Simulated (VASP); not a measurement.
# Ga2PN (R3m) in VASP: notebook

The runs below take Ga2PN through relaxation of cell and atoms, single point, with PBE, r2SCAN.

Program: VASP 6.6.1. These are calculated values, not measurements. Logs are shortened: lines on timing, memory, paths and dates and some standing lists are left out, and cuts for length are marked.

## Step 1: The structure

The structure is trigonal, space group R3m (No. 160). Conventional cell: a = 3.561 Å, b = 3.561 Å, c = 17.661 Å, α = 90.00°, β = 90.00°, γ = 120.00°. Around Ga (site symmetry 3m) lie 1 N at 1.97 Å. Ga (site symmetry 3m) is surrounded by 3 N at 2.13 Å and 1 P at 2.37 Å. P (site symmetry 3m) is surrounded by 4 Ga at 2.28 to 2.37 Å. N (site symmetry 3m) has 4 Ga at 1.97 to 2.13 Å as nearest neighbours.

The cell was built by a generator and needn't be a form met in nature.

## Step 2: Relaxation of cell and atoms, PBE

The input, INCAR:

```
SYSTEM = Ga2PN
ALGO = Normal
EDIFF = 1E-7
EDIFFG = -0.005
ENCUT = 520
GGA = PE
IBRION = 2
ISIF = 3
ISMEAR = 0
KPAR = 4
LASPH = .True.
LCHARG = .False.
LREAL = .False.
LWAVE = .False.
NELM = 120
NSW = 60
POTIM = 0.3
PREC = Accurate
SIGMA = 0.1
```

The input, KPOINTS:

```
k-points
0
Gamma
  12 12 12
  0 0 0
```

The input, POSCAR:

```
Ga2PN                                   
1.0
    1.7805195339      1.0279834276      5.8870082566
   -1.7805195339      1.0279834276      5.8870082566
    0.0000000000     -2.0559668651      5.8870082566
  Ga              P               N             
     2     1     1
Direct
     0.3894543117927841    0.3894543117927841    0.3894543117927841
     0.8666099903929833    0.8666099903929833    0.8666099903929831
     0.0008235740225849    0.0008235740225849    0.0008235740225850
     0.5012122037916461    0.5012122037916461    0.5012122037916460
```

Potentials or basis: VASP PAW PBE potentials, release 64 (Ga_d, P, N).

On the command line:

```bash
> cat potpaw_PBE.64/Ga_d/POTCAR potpaw_PBE.64/P/POTCAR potpaw_PBE.64/N/POTCAR > POTCAR
> mpirun -np 4 vasp_std > vasp.out
```

OUTCAR:

```text
SYSTEM = Ga2PN
   EDIFF = 1E-7
   EDIFFG = -0.005
   ENCUT = 520
   GGA = PE
   IBRION = 2
   ISIF = 3
   ISMEAR = 0
   LASPH = .True.
   LREAL = .False.
   NELM = 120
   NSW = 60
   POTIM = 0.3
   PREC = Accurate

 ion  position               nearest neighbor table
   1  0.389  0.389  0.389-   4 1.97   3 2.28   3 2.28   3 2.28
   2  0.867  0.867  0.867-   4 2.13   4 2.13   4 2.13   3 2.37
   3  0.001  0.001  0.001-   1 2.28   1 2.28   1 2.28   2 2.37
   4  0.501  0.501  0.501-   1 1.97   2 2.13   2 2.13   2 2.13

  LATTYP: Found a trigonal (rhomboedric) cell.
 ALAT       =     6.2356929007
 COS(alpha) =     0.8369375201

  Lattice vectors:

 A1 = (   1.7805195339,   1.0279834276,   5.8870082566)
 A2 = (  -1.7805195339,   1.0279834276,   5.8870082566)
 A3 = (   0.0000000000,  -2.0559668651,   5.8870082566)

Analysis of symmetry for initial positions (statically):
=====================================================================
 Subroutine PRICEL returns:
 Original cell was already a primitive cell.

 Routine SETGRP: Setting up the symmetry group for a
 trigonal (rhombohedral) supercell.

 Subroutine GETGRP returns: Found  6 space group operations
 (whereof  6 operations were pure point group operations)
 out of a pool of 12 trial point group operations.

The static configuration has the point symmetry C_3v.

Analysis of symmetry for dynamics (positions and initial velocities):
=====================================================================
 Subroutine PRICEL returns:
 Original cell was already a primitive cell.

 Routine SETGRP: Setting up the symmetry group for a
 trigonal (rhombohedral) supercell.

 Subroutine GETGRP returns: Found  6 space group operations
 (whereof  6 operations were pure point group operations)
 out of a pool of 12 trial point group operations.

The dynamic configuration has the point symmetry C_3v.

 Subroutine INISYM returns: Found  6 space group operations
 (whereof  6 operations are pure point group operations),
 and found     1 'primitive' translations

----------------------------------------------------------------------------------------

                                     Primitive cell
[... 154 lines left out ...]
  Total        0.0013023      0.0013023      0.0091901      0.0000000     -0.0000000      0.0000000
  in kB        0.0322740      0.0322740      0.2277469      0.0000000     -0.0000000      0.0000000
  external PRESSURE =       0.0974316 kB  Pullay stress =       0.0000000 kB

 VOLUME and BASIS-vectors are now :
 -----------------------------------------------------------------------------
  energy-cutoff  :      520.00
  volume of cell :       64.65
      direct lattice vectors                 reciprocal lattice vectors
     1.780519534  1.027983428  5.887008257     0.280816914  0.162129721  0.056621856
    -1.780519534  1.027983428  5.887008257    -0.280816914  0.162129721  0.056621856
     0.000000000 -2.055966865  5.887008257     0.000000000 -0.324259442  0.056621856

 POSITION                                       TOTAL-FORCE (eV/Angst)
 -----------------------------------------------------------------------------------
      0.00000     -0.00000      6.87816         0.000000     -0.000000      0.001223
      0.00000     -0.00000     15.30522         0.000000      0.000000     -0.006105
      0.00000     -0.00000      0.01455         0.000000     -0.000000      0.000903
      0.00000     -0.00000      8.85192         0.000000     -0.000000      0.003978
 -----------------------------------------------------------------------------------
    total drift:                               -0.000000      0.000000      0.000150

  FREE ENERGIE OF THE ION-ELECTRON SYSTEM (eV)
  ---------------------------------------------------
  free  energy   TOTEN  =       -20.2424187893 eV

  energy  without entropy=      -20.2406649212  energy(sigma->0) =      -20.24154186

--------------------------------------- Ionic step        2  -------------------------------------------

 number of electron      36.0000002 magnetization

 Free energy of the ion-electron system (eV)
  ---------------------------------------------------
  ext. energy  EPLUGINS =         0.00000000
  ---------------------------------------------------
  free energy    TOTEN  =       -20.24242026 eV

  energy without entropy =      -20.24066711  energy(sigma->0) =      -20.24154368

 E-fermi :   5.5023     XC(G=0): -10.4533

 val. band max:        5.4913408706   @ k =   0.1667   0.1667   0.0833
 cond. band min:       5.5165304817   @ k =   0.3333   0.3333   0.3333
 fundamental gap:      0.0251896111
 Fermi energy:         5.5023129165

 k-point     1 :       0.0000    0.0000    0.0000
  band No.  band energies     occupation
      1     -10.5125      2.00000
      2      -9.7508      2.00000
      3      -9.7508      2.00000
      4      -9.6878      2.00000
      5      -9.6737      2.00000
      6      -9.6737      2.00000
[... 589 lines left out ...]
     21       9.7158      0.00000
     22      10.5267      0.00000

 [... further k-points ...]
[... 5 lines left out ...]
  --------------------------------------------------------------------------------------
  -------------------------------------------------------------------------------------
  Total       -0.0026246     -0.0026246     -0.0020064      0.0000000      0.0000000     -0.0000000
  in kB       -0.0650361     -0.0650361     -0.0497168      0.0000000      0.0000000     -0.0000000
  external PRESSURE =      -0.0599297 kB  Pullay stress =       0.0000000 kB

 VOLUME and BASIS-vectors are now :
 -----------------------------------------------------------------------------
  energy-cutoff  :      520.00
  volume of cell :       64.66
      direct lattice vectors                 reciprocal lattice vectors
     1.780536314  1.027993115  5.887399762     0.280814267  0.162128193  0.056618091
    -1.780536314  1.027993115  5.887399762    -0.280814267  0.162128193  0.056618091
     0.000000000 -2.055986241  5.887399762     0.000000000 -0.324256386  0.056618090

 POSITION                                       TOTAL-FORCE (eV/Angst)
 -----------------------------------------------------------------------------------
      0.00000     -0.00000      6.87866         0.000000     -0.000000      0.001614
      0.00000     -0.00000     15.30606        -0.000000      0.000000     -0.003063
      0.00000     -0.00000      0.01457         0.000000     -0.000000      0.000054
      0.00000     -0.00000      8.85262         0.000000     -0.000000      0.001394
 -----------------------------------------------------------------------------------
    total drift:                                0.000000      0.000000      0.000095

  FREE ENERGIE OF THE ION-ELECTRON SYSTEM (eV)
  ---------------------------------------------------
  free  energy   TOTEN  =       -20.2424202583 eV

  energy  without entropy=      -20.2406671093  energy(sigma->0) =      -20.24154368

 reached required accuracy - stopping structural energy minimisation
```

CONTCAR:

```text
Ga2PN
   1.00000000000000
     1.7805363138199528    1.0279931154910147    5.8873997620123353
    -1.7805363138199528    1.0279931154910147    5.8873997620123353
     0.0000000000000000   -2.0559862408827807    5.8873997620124499
  Ga              P               N
     2     1     1
Direct
     0.3894563167600322    0.3894563167600322    0.3894563167600322
     0.8665999852075048    0.8665999852075048    0.8665999852075048
     0.0008250547517754    0.0008250547517754    0.0008250547517754
     0.5012187232806788    0.5012187232806788    0.5012187232806788

  0.00000000E+00  0.00000000E+00  0.00000000E+00
  0.00000000E+00  0.00000000E+00  0.00000000E+00
  0.00000000E+00  0.00000000E+00  0.00000000E+00
  0.00000000E+00  0.00000000E+00  0.00000000E+00
```

Run time: 3.9 min. Hardware: 4 MPI ranks of AMD EPYC 9R14 (Zen 4), shared host; peak memory 0.51 GiB.

Results:

| Quantity | Value |
| --- | --- |
| Free energy | -20.2424 eV |
| Energy gained by relaxing | 0.0 meV/atom |
| Ionic steps | 2 |
| Pressure after relaxing | 0.0 GPa |
| Largest force after relaxing | 0.003 eV/Å |
| Band gap on the k mesh | none (metal or under the smearing width) |

Forces in eV/Å, atoms in the order of the input:
```
Ga   0.000  0.000  0.002
Ga   0.000  0.000 -0.003
P    0.000  0.000  0.000
N    0.000  0.000  0.001
```

Final structure:
```cif
data_structure
_symmetry_space_group_name_H-M 'P 1'
_symmetry_Int_Tables_number 1
_cell_length_a 6.2361
_cell_length_b 6.2361
_cell_length_c 6.2361
_cell_angle_alpha 33.180
_cell_angle_beta 33.180
_cell_angle_gamma 33.180
_cell_volume 64.66
loop_
_atom_site_label
_atom_site_type_symbol
_atom_site_fract_x
_atom_site_fract_y
_atom_site_fract_z
_atom_site_occupancy
Ga1 Ga 0.38946 0.38946 0.38946 1
Ga2 Ga 0.86660 0.86660 0.86660 1
P1 P 0.00082 0.00082 0.00082 1
N1 N 0.50122 0.50122 0.50122 1
```

## Step 3: Single point, r2SCAN

The input, INCAR:

```
SYSTEM = Ga2PN
PREC = Accurate ; ENCUT = 520
EDIFF = 1E-6 ; ISMEAR = 0
SIGMA = 0.1 ; LREAL = .FALSE.
LASPH = .TRUE. ; NELM = 150
ALGO = Normal ; ISIF = 2
LWAVE = .FALSE. ; LCHARG = .FALSE.
METAGGA = R2SCAN ; LMIXTAU = .TRUE.
KPAR = 4
```

The input, KPOINTS:

```
regular mesh
0
G
  12 12 12
  0 0 0
```

The input, POSCAR:

```
Ga2PN                                   
1.0
    1.7805363138      1.0279931155      5.8873997620
   -1.7805363138      1.0279931155      5.8873997620
    0.0000000000     -2.0559862409      5.8873997620
  Ga              P               N             
     2     1     1
Direct
     0.3894563167600322    0.3894563167600322    0.3894563167600322
     0.8665999852075048    0.8665999852075048    0.8665999852075048
     0.0008250547517754    0.0008250547517754    0.0008250547517754
     0.5012187232806788    0.5012187232806788    0.5012187232806788
```

Potentials or basis: VASP PAW PBE potentials, release 64 (Ga_d, P, N).

On the command line:

```bash
> cat potpaw_PBE.64/Ga_d/POTCAR potpaw_PBE.64/P/POTCAR potpaw_PBE.64/N/POTCAR > POTCAR
> mpirun -np 4 vasp_std > vasp.out
```

It took 15 min on 4 MPI ranks of AMD EPYC 9R14 (Zen 4), shared host; peak memory 0.53 GiB.

It converged, with:

```yaml
Free_energy: -42.1753 eV
Pressure: -3.7 GPa
Largest_force: 0.115 eV/Å
Band_gap_on_the_k_mesh: none (metal or under the smearing width)
```

Forces in eV/Å, atoms in the order of the input:
```
Ga   0.000  0.000 -0.070
Ga   0.000  0.000  0.031
P    0.000  0.000  0.115
N    0.000  0.000 -0.076
```

Stress tensor (GPa, compression positive):
```
-3.52  0.00  0.00
 0.00 -3.52  0.00
 0.00  0.00 -3.99
```

Levels at points of the mesh, in eV from the Fermi level:
```csv
k point,band 16,band 17,band 18,band 19,band 20,band 21
"(0.00, 0.00, 0.00)",-1.47,-0.87,0.11,0.11,4.29,5.35
"(0.50, 0.00, 0.00)",-4.11,-3.69,-1.88,2.38,3.40,3.69
"(0.50, 0.50, 0.00)",-3.77,-2.08,-1.47,0.89,2.48,2.70
"(0.50, 0.50, 0.50)",-2.66,-0.06,-0.06,0.86,3.91,4.77
```

Caveat: the PAW data sets were made with another functional, which shifts forces and pressure a little.

## Step 4: Relaxation of cell and atoms, PBE

This run uses another cell than the first one, of 16.05 Å³/atom, 0.993 times its volume.

The input, INCAR:

```
SYSTEM = Ga2PN
ALGO = Normal
EDIFF = 1E-6
EDIFFG = -0.01
ENCUT = 520
GGA = PE
IBRION = 2
ISIF = 3
ISMEAR = 0
KPAR = 4
LASPH = .True.
LCHARG = .False.
LREAL = .False.
LWAVE = .False.
NELM = 120
NSW = 90
PREC = Accurate
SIGMA = 0.1
```

The input, KPOINTS:

```
k-points
0
Gamma
  12 12 6
  0 0 0
```

The input, POSCAR:

```
Ga2PN
1.0
    3.5498345000      0.0000000000      0.0000000000
   -1.7749172500      3.0742468600      0.0000000000
    0.0000000000      0.0000000000      5.8830122400
Ga P N
2 1 1
Direct
    0.0000000000      0.0000000000      0.5174790200
    0.6666666700      0.3333333300      0.9472496400
    0.0000000000      0.0000000000      0.1142844700
    0.6666666700      0.3333333300      0.6110254800
```

On the command line:

```bash
> cat potpaw_PBE.64/Ga_d/POTCAR potpaw_PBE.64/P/POTCAR potpaw_PBE.64/N/POTCAR > POTCAR
> mpirun -np 4 vasp_std > vasp.out
```

It took 1.7 min on 4 MPI ranks of AMD EPYC 9R14 (Zen 4), shared host; peak memory 0.28 GiB.

The run converged. Its results:

- Free energy: -20.2356 eV
- Relaxed volume: 16.14 Å³/atom
- Relaxed cell: a = 3.555 Å, b = 3.555 Å, c = 5.898 Å, α = 90.00°, β = 90.00°, γ = 120.00°
- Space group after relaxing (to 0.05 Å): P3m1 (No. 156)
- Energy gained by relaxing: 0.2 meV/atom
- Ionic steps: 5
- Pressure after relaxing: 0.0 GPa
- Largest force after relaxing: 0.005 eV/Å
- Band gap on the k mesh: none (metal or under the smearing width)

Forces on the atoms (eV/Å):
```
Ga   0.000  0.000 -0.005
Ga   0.000  0.000  0.004
P    0.000  0.000 -0.004
N    0.000  0.000  0.005
```

Step by step:
```tsv
step	energy change (eV)	largest force (eV/Å)	pressure (GPa)	volume (Å³)
1	0.0000	0.0419	0.53	64.20
2	-0.0007	0.0418	-0.27	64.69
3	-0.0008	0.0420	-0.07	64.58
4	-0.0007	0.0424	-0.02	64.57
5	-0.0009	0.0051	0.01	64.56
```

Final structure:
```xyz
4
Lattice="3.5551 0.0000 0.0000 -1.7775 3.0788 0.0000 0.0000 0.0000 5.8985" Properties=species:S:1:pos:R:3 pbc="T T T"
Ga    0.0000    0.0000    3.0526
Ga    1.7775    1.0263    5.5858
P     0.0000    0.0000    0.6718
N     1.7775    1.0263    3.6076
```

Levels at points of the mesh, in eV from the Fermi level:
```tsv
k point	band 14	band 15	band 16	band 17	band 18	band 19	band 20	band 21	band 22
(0.00, 0.00, 0.00)	-2.58	-2.58	-1.41	-1.13	0.14	0.14	3.65	4.92	4.92
(0.50, 0.00, 0.00)	-6.13	-4.96	-3.73	-3.21	-1.39	1.50	2.77	3.31	5.49
(0.00, 0.00, 0.50)	-4.68	-2.51	-2.51	0.00	0.00	0.70	3.38	4.51	5.20
(0.50, 0.00, 0.50)	-7.13	-3.53	-3.29	-2.56	-1.77	1.12	2.30	3.22	3.89
```

(Part 1 of 2 ends here.)
